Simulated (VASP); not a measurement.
# S on Cd(0001): which site?, part 2 of 7

Where does S sit on Cd(0001), and how strongly does it bind?

VASP 6.6.1, plane waves and PAW; the level of theory is named at each step.

So far. Step 3 (The bulk reference, job self-consistent run, k-mesh …): The run ends at a pressure of 0.95 GPa.

## (4) Surface relaxation

Level of this step: RPBE; plane waves and PAW (Cd) (VASP).

System of this step: Cd(0001). The cell holds 12 atoms: 12 Cd. Cell: a = 6.119 Å, b = 6.119 Å, c = 20.866 Å, α = 90.0°, β = 90.0°, γ = 60.0°. It derives from Cd. 3 layers of hcp Cd, cut at this functional's lattice. Vacuum lies along c.

The free atoms relax, while those held by selective dynamics keep their cut positions.

INCAR reads:

```
SYSTEM = Cd
PREC = Normal
ENCUT = 320
EDIFF = 1E-05
NELM = 120
ISMEAR = 1
SIGMA = 0.15
LREAL = .FALSE.
ALGO = Fast
GGA = RP
NBANDS = 89
LORBIT = 11
LWAVE = .FALSE.
LCHARG = .FALSE.
KPAR = 4
IBRION = 2
NSW = 40
ISIF = 2
EDIFFG = -0.03
POTIM = 0.4
MAXMIX = 40
IDIPOL = 3
LDIPOL = .TRUE.
DIPOL = 0.5 0.5 0.5
```

POSCAR reads:

```
Cd
1.0
    6.1193625834      0.0000000000      0.0000000000
    3.0596812917      5.2995234522      0.0000000000
    0.0000000000      0.0000000000     20.8655268963
Cd
12
Selective dynamics
Direct
    0.0000000000      0.0000000000      0.3594445500  F F F
    0.5000000000      0.0000000000      0.3594445500  F F F
    0.0000000000      0.5000000000      0.3594445500  F F F
    0.5000000000      0.5000000000      0.3594445500  F F F
    0.8333333300      0.3333333300      0.5000000000  T T T
    0.3333333300      0.3333333300      0.5000000000  T T T
    0.8333333300      0.8333333300      0.5000000000  T T T
    0.3333333300      0.8333333300      0.5000000000  T T T
    0.0000000000      0.0000000000      0.6405554500  T T T
    0.5000000000      0.0000000000      0.6405554500  T T T
    0.0000000000      0.5000000000      0.6405554500  T T T
    0.5000000000      0.5000000000      0.6405554500  T T T
```

KPOINTS reads:

```
Automatic mesh
0
Gamma
6 6 1
0 0 0
```

The projector-augmented-wave data sets are Cd (PBE family, release 64).

Run with:

```bash
$ mpirun -np 4 vasp_std
```

The log of the run:

```text
[banner, memory and clock lines left out]
running    4 mpi-ranks, on    1 nodes
 distrk:  each k-point on    1 cores,    4 groups
 distr:  one band on    1 cores,    1 groups

 POSCAR found type information on POSCAR Cd
 POSCAR found :  1 types and      12 ions
 [... a notice as in an earlier step ...]

 LDA part: xc-table for (Slater+PW92), standard interpolation
 POSCAR, INCAR and KPOINTS ok, starting setup
 FFT: planning ... GRIDC
 FFT: planning ... GRID_SOFT
 FFT: planning ... GRID
 WAVECAR not read
 entering main loop
       N       E                     dE             d eps       ncg     rms          rms(c)
DAV:   1     0.733682092749E+03    0.73368E+03   -0.54518E+04  1510   0.951E+02
DAV:   2     0.213976117811E+02   -0.71228E+03   -0.69455E+03  1349   0.302E+02
DAV:   3    -0.364360331697E+01   -0.25041E+02   -0.24758E+02  1393   0.579E+01
DAV:   4    -0.381719098141E+01   -0.17359E+00   -0.17335E+00  1331   0.419E+00
DAV:   5    -0.382021346135E+01   -0.30225E-02   -0.30223E-02  1436   0.413E-01    0.916E+00
RMM:   6    -0.362643812181E+01    0.19378E+00   -0.81696E-01  1251   0.396E+00    0.728E+00
RMM:   7    -0.366045786278E+01   -0.34020E-01   -0.37034E-01  1251   0.223E+00    0.163E+00
RMM:   8    -0.365720107984E+01    0.32568E-02   -0.67800E-02  1253   0.145E+00    0.246E-01
RMM:   9    -0.365840789479E+01   -0.12068E-02   -0.32149E-03  1256   0.230E-01    0.186E-01
RMM:  10    -0.365885158802E+01   -0.44369E-03   -0.11647E-03  1253   0.168E-01    0.372E-02
RMM:  11    -0.365888573498E+01   -0.34147E-04   -0.96785E-05   972   0.337E-02    0.143E-02
RMM:  12    -0.365891323908E+01   -0.27504E-04   -0.27872E-05   809   0.153E-02    0.718E-03
RMM:  13    -0.365892414531E+01   -0.10906E-04   -0.65488E-06   749   0.679E-03    0.314E-03
RMM:  14    -0.365893315078E+01   -0.90055E-05   -0.19449E-06   685   0.434E-03
   1 F= -.36589332E+01 E0= -.36477387E+01  d E =-.365893E+01
 curvature:   0.00 expect dE= 0.000E+00 dE for cont linesearch  0.000E+00
 trial: gam= 0.00000 g(F)=  0.431E-03 g(S)=  0.000E+00 ort = 0.000E+00 (trialstep = 0.100E+01)
 search vector abs. value=  0.431E-03
 bond charge predicted
       N       E                     dE             d eps       ncg     rms          rms(c)
DAV:   1    -0.365929766370E+01   -0.37352E-03   -0.16724E-01  1298   0.136E+00    0.328E-02
RMM:   2    -0.365935744256E+01   -0.59779E-04   -0.75301E-04  1246   0.102E-01    0.209E-02
RMM:   3    -0.365936216448E+01   -0.47219E-05   -0.10028E-04  1106   0.372E-02    0.829E-03
RMM:   4    -0.365937703349E+01   -0.14869E-04   -0.15984E-05   714   0.140E-02    0.830E-03
RMM:   5    -0.365937713022E+01   -0.96734E-07   -0.29506E-06   674   0.628E-03
   2 F= -.36593771E+01 E0= -.36482327E+01  d E =-.443979E-03
[... from here on, the cycles between the ionic steps are left out ...]
   3 F= -.36606796E+01 E0= -.36496871E+01  d E =-.174643E-02
   4 F= -.36632976E+01 E0= -.36526336E+01  d E =-.436443E-02
   5 F= -.36674787E+01 E0= -.36575439E+01  d E =-.854559E-02
   6 F= -.36700129E+01 E0= -.36616181E+01  d E =-.110798E-01
   7 F= -.36700466E+01 E0= -.36610396E+01  d E =-.111134E-01
   8 F= -.36702311E+01 E0= -.36615231E+01  d E =-.112979E-01
   9 F= -.36699706E+01 E0= -.36611836E+01  d E =-.110375E-01
  10 F= -.36717921E+01 E0= -.36633237E+01  d E =-.182153E-02
 ZBRENT: can't locate minimum, use default step
 trial-energy change:   -0.001822  1 .order   -0.001999   -0.002106   -0.001892
 step:  17.0597(harm= 42.0507)  dis= 0.03555  next Energy=    -3.680352 (dE=-0.104E-01)
 bond charge predicted
       N       E                     dE             d eps       ncg     rms          rms(c)
DAV:   1    -0.365152106716E+01    0.20277E-01   -0.56075E+01  1246   0.252E+01    0.603E-01
RMM:   2    -0.367341958128E+01   -0.21899E-01   -0.22028E-01  1252   0.187E+00    0.290E-01
RMM:   3    -0.367798555178E+01   -0.45660E-02   -0.49860E-02  1276   0.799E-01    0.480E-01
RMM:   4    -0.367779493437E+01    0.19062E-03   -0.52885E-03  1282   0.269E-01    0.421E-01
RMM:   5    -0.367798585843E+01   -0.19092E-03   -0.11985E-03  1278   0.122E-01    0.484E-01
RMM:   6    -0.367808782357E+01   -0.10197E-03   -0.20322E-04  1184   0.504E-02    0.509E-01
RMM:   7    -0.367807112241E+01    0.16701E-04   -0.50307E-05  1021   0.253E-02    0.516E-01
RMM:   8    -0.367823244963E+01   -0.16133E-03   -0.39742E-05   927   0.205E-02    0.541E-01
RMM:   9    -0.367793973679E+01    0.29271E-03   -0.34471E-05   900   0.194E-02    0.500E-01
RMM:  10    -0.367797927402E+01   -0.39537E-04   -0.17407E-06   639   0.451E-03    0.504E-01
RMM:  11    -0.367803640502E+01   -0.57131E-04   -0.58004E-06   698   0.840E-03    0.505E-01
RMM:  12    -0.367808420805E+01   -0.47803E-04   -0.45047E-06   681   0.611E-03    0.505E-01
RMM:  13    -0.367780013468E+01    0.28407E-03   -0.49522E-05   981   0.230E-02    0.442E-01
RMM:  14    -0.367725168701E+01    0.54845E-03   -0.39722E-04  1361   0.640E-02    0.294E-01
RMM:  15    -0.367702559319E+01    0.22609E-03   -0.22384E-04  1238   0.454E-02    0.205E-01
RMM:  16    -0.367693357513E+01    0.92018E-04   -0.10153E-04  1170   0.305E-02    0.142E-01
RMM:  17    -0.367689578319E+01    0.37792E-04   -0.48824E-05   973   0.216E-02    0.959E-02
RMM:  18    -0.367687982325E+01    0.15960E-04   -0.17505E-05   726   0.137E-02    0.713E-02
RMM:  19    -0.367686816077E+01    0.11662E-04   -0.26927E-05   841   0.165E-02    0.429E-02
RMM:  20    -0.367686332334E+01    0.48374E-05   -0.31544E-05   872   0.182E-02
  11 F= -.36768633E+01 E0= -.36692790E+01  d E =-.689271E-02
 curvature: -21.14 expect dE=-0.348E-02 dE for cont linesearch -0.311E-02
 trial: gam=-0.20535 g(F)=  0.164E-03 g(S)=  0.000E+00 ort = 0.360E-03 (trialstep = 0.682E+01)
 search vector abs. value=  0.536E-04
 reached required accuracy - stopping structural energy minimisation
```

It took 5 min on 4 MPI ranks of AMD EPYC 7R43, shared host; peak memory 1.4 GiB.

Parts of OUTCAR (step 4):

```text
  LATTYP: Found a hexagonal cell.
 ALAT       =     6.1193625834
 C/A-ratio  =     3.4097549560

 Subroutine GETGRP returns: Found 12 space group operations
 (whereof 12 operations were pure point group operations)

The static configuration has the point symmetry D_3h.

 Found      7 irreducible k-points:

   k-points           NKPTS =      7   k-points in BZ     NKDIM =      7   number of bands    NBANDS=     89

   dimension x,y,z NGX =    28 NGY =   28 NGZ =   96
   dimension x,y,z NGXF=    56 NGYF=   56 NGZF=  192

   ENCUT  =  320.0 eV  23.52 Ry    4.85 a.u.   8.93  8.93 30.43*2*pi/ulx,y,z

   NELECT =     144.0000    total number of electrons

 dipolmoment           0.000000      0.000000     -0.004315 electrons x Angstroem

 E-fermi :  -1.2226

 k-point     1 :       0.0000    0.0000    0.0000
  band No.  band energies     occupation
    ...
     69      -2.3429      2.00000
     70      -2.3429      2.00000
     71      -1.9139      2.00000
     72      -1.9139      2.00000
     73      -1.9139      2.00000
     74      -0.9376     -0.02177
     75      -0.9375     -0.02176
     76      -0.9375     -0.02176
     77      -0.0948     -0.00000
     78      -0.0948     -0.00000
    ...

 k-point     2 :       0.1667   -0.0000    0.0000
  band No.  band energies     occupation
    ...
     69      -2.3714      2.00000
     70      -2.3714      2.00000
     71      -1.9161      2.00000
     72      -1.4119      2.07051
     73      -1.4119      2.07051
     74      -0.5855     -0.00000
     75      -0.5855     -0.00000
     76      -0.1348     -0.00000
     77      -0.1348     -0.00000
     78      -0.0728     -0.00000
    ...

  Total       -1.9771241     -1.9771241      0.1834453     -0.0000000      0.0000000      0.0000000
  in kB       -4.6813612     -4.6813612      0.4343550     -0.0000000      0.0000000      0.0000000
  external PRESSURE =      -2.9761224 kB  Pullay stress =       0.0000000 kB

  energy-cutoff  :      320.00
  volume of cell :      676.66
      direct lattice vectors                 reciprocal lattice vectors
     6.119362583  0.000000000  0.000000000     0.163415713 -0.094348106  0.000000000
     3.059681292  5.299523452  0.000000000     0.000000000  0.188696212  0.000000000
     0.000000000  0.000000000 20.865526896     0.000000000  0.000000000  0.047925940

 POSITION                                       TOTAL-FORCE (eV/Angst)
 -----------------------------------------------------------------------------------
      0.00000      0.00000      7.50000        -0.000000     -0.000000     -0.043806
      3.05968      0.00000      7.50000        -0.000000     -0.000000     -0.043806
      1.52984      2.64976      7.50000        -0.000000     -0.000000     -0.043806
      4.58952      2.64976      7.50000         0.000000      0.000000     -0.043806
      6.11936      1.76651     10.46764        -0.000000      0.000000      0.029159
      3.05968      1.76651     10.46764         0.000000     -0.000000      0.029159
      7.64920      4.41627     10.46764         0.000000      0.000000      0.029159
      4.58952      4.41627     10.46764         0.000000      0.000000      0.029159
      0.00000      0.00000     13.48197         0.000000      0.000000      0.014647
      3.05968      0.00000     13.48197        -0.000000      0.000000      0.014647
      1.52984      2.64976     13.48197        -0.000000     -0.000000      0.014647
      4.58952      2.64976     13.48197         0.000000      0.000000      0.014647
 -----------------------------------------------------------------------------------
    total drift:                                0.000041      0.000024      0.055555

  FREE ENERGIE OF THE ION-ELECTRON SYSTEM (eV)
  ---------------------------------------------------
  free  energy   TOTEN  =        -3.6768633233 eV

  energy  without entropy=       -3.6541103528  energy(sigma->0) =       -3.66927900

 vacuum level on the upper side and lower side of the slab         2.545         2.569

 total charge
# of ion       s       p       d       tot
------------------------------------------
    1        0.535   0.243   9.469  10.247
    2        0.535   0.243   9.469  10.247
    3        0.535   0.243   9.469  10.247
    4        0.535   0.243   9.469  10.247
    5        0.530   0.263   9.466  10.259
    6        0.530   0.263   9.466  10.259
    7        0.530   0.263   9.466  10.259
    8        0.530   0.263   9.466  10.259
    9        0.536   0.241   9.469  10.246
   10        0.536   0.241   9.469  10.246
   11        0.536   0.241   9.469  10.246
   12        0.536   0.241   9.469  10.246
--------------------------------------------------
tot          6.403   2.987 113.617 123.007

[... 1 part as in an earlier step ...]

[... 7 further parts left out ...]
```

CONTCAR:

```
Cd
   1.00000000000000
     6.1193625834000001    0.0000000000000000    0.0000000000000000
     3.0596812917000000    5.2995234521999999    0.0000000000000000
     0.0000000000000000    0.0000000000000000   20.8655268963000005
  Cd
    12
Selective dynamics
Direct
     0.0000000000000000    0.0000000000000000    0.3594445499999992   F   F   F
     0.5000000000000000    0.0000000000000000    0.3594445499999992   F   F   F
     0.0000000000000000    0.5000000000000000    0.3594445499999992   F   F   F
     0.5000000000000000    0.5000000000000000    0.3594445499999992   F   F   F
     0.8333333300000021    0.3333333300000021    0.5016713435576433   T   T   T
     0.3333333300000021    0.3333333300000021    0.5016713435576434   T   T   T
     0.8333333300000021    0.8333333300000021    0.5016713435576433   T   T   T
     0.3333333300000021    0.8333333300000021    0.5016713435576433   T   T   T
     0.0000000000000000    0.0000000000000000    0.6461359963920984   T   T   T
     0.5000000000000000    0.0000000000000000    0.6461359963920984   T   T   T
     0.0000000000000000    0.5000000000000000    0.6461359963920984   T   T   T
     0.5000000000000000    0.5000000000000000    0.6461359963920984   T   T   T
```

The run keeps the 6 symmetry operations of its start, so it cannot find a distortion of lower symmetry.

Relaxation path:

| step | energy less that of the first step (eV) | largest force (eV/Å) |
| --- | --- | --- |
| 1 | 0.0000 | 0.0528 |
| 2 | -0.0004 | 0.0502 |
| 3 | -0.0017 | 0.0437 |
| 4 | -0.0044 | 0.0418 |
| 5 | -0.0085 | 0.0311 |
| 6 | -0.0111 | 0.0690 |
| 7 | -0.0111 | 0.0468 |
| 8 | -0.0113 | 0.0632 |
| 9 | -0.0110 | 0.0529 |
| 10 | -0.0129 | 0.0497 |
| 11 | -0.0179 | 0.0292 |

The atoms that moved most (Å):

| atom | dx | dy | dz | length |
| --- | --- | --- | --- | --- |
| Cd12 | 0.000 | 0.000 | 0.116 | 0.116 |
| Cd11 | 0.000 | 0.000 | 0.116 | 0.116 |
| Cd10 | 0.000 | 0.000 | 0.116 | 0.116 |
| Cd9 | 0.000 | 0.000 | 0.116 | 0.116 |
| Cd8 | 0.000 | 0.000 | 0.035 | 0.035 |
| Cd7 | 0.000 | 0.000 | 0.035 | 0.035 |
| Cd6 | 0.000 | 0.000 | 0.035 | 0.035 |
| Cd5 | 0.000 | 0.000 | 0.035 | 0.035 |

The relaxed structure:

```xyz
12
Lattice="6.1194 0.0000 0.0000 3.0597 5.2995 0.0000 0.0000 0.0000 20.8655" Properties=species:S:1:pos:R:3
Cd    0.0000    0.0000    7.5000
Cd    3.0597    0.0000    7.5000
Cd    1.5298    2.6498    7.5000
Cd    4.5895    2.6498    7.5000
Cd    6.1194    1.7665   10.4676
Cd    3.0597    1.7665   10.4676
Cd    7.6492    4.4163   10.4676
Cd    4.5895    4.4163   10.4676
Cd    0.0000    0.0000   13.4820
Cd    3.0597    0.0000   13.4820
Cd    1.5298    2.6498   13.4820
Cd    4.5895    2.6498   13.4820
```

This step gave:

| Quantity | Value |
| --- | --- |
| electronic cycles | 92 |
| electrons | 144 |
| free energy (TOTEN) | -3.677 eV |
| energy at zero smearing | -3.669 eV |
| Fermi energy | -1.223 eV |
| dipole moment | 0, 0, -0.004315 e·Å |

The run ended after 11 ionic steps, 0.018 eV below its first step, once the forces on the free atoms met EDIFFG = -0.03.

[end of part 2 of 7]

[Lines on the potential files, build, host, timing and source positions are cut from VASP's logs without a mark.]

[Logs are printed without paths, hosts, clocks, repeated set-up lines and the standing remarks that a program may print on its own settings, such as how far it seeks lower states.]

[Hosts, paths, dates, database ids (printed as entryN), source tags and the programs' standing remarks are cut or masked in the printed files.]

[Runs that stopped without an error message from VASP are left out.]

[In band tables of VASP the shares of atoms and orbitals are scaled to a sum of 1 inside the atoms' spheres.]
